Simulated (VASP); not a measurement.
Consider the following.

```xyz
8
Lattice="3.6389 0.0000 0.0000 -1.8194 3.1514 0.0000 0.0000 0.0000 16.2180" Properties=species:S:1:pos:R:3 pbc="T T T"
Ga     0.0000     2.1009     5.2944
Ga     1.8194     1.0505    10.9237
Ga     1.8194     1.0505    13.4034
Ga     0.0000     2.1009     2.8146
S      0.0000     2.1009    14.4851
S      1.8194     1.0505     1.7329
S      1.8194     1.0505     6.3761
S      0.0000     2.1009     9.8419
```

Calculation: revPBE GGA, VASP's PBE PAW potentials (set 64) (plane waves; VASP). Numerical set-up: 300 eV cut-off, 10×10×2 Γ-centred mesh, Gaussian smearing of 0.010 eV, potentials Ga_d S.

At this cut-off the stress carries a Pulay error, which pulls relaxed volumes low.

Give the stress tensor in GPa (positive for a compressed cell).

```
0.94  0.00  0.00
0.00  0.94  0.00
0.00  0.00  1.18
```
The pressure is its mean diagonal, 1.02 GPa.

The structure comes from a computed database's GaS entry; how it stands against other phases isn't given here. The cell was not relaxed at this level.
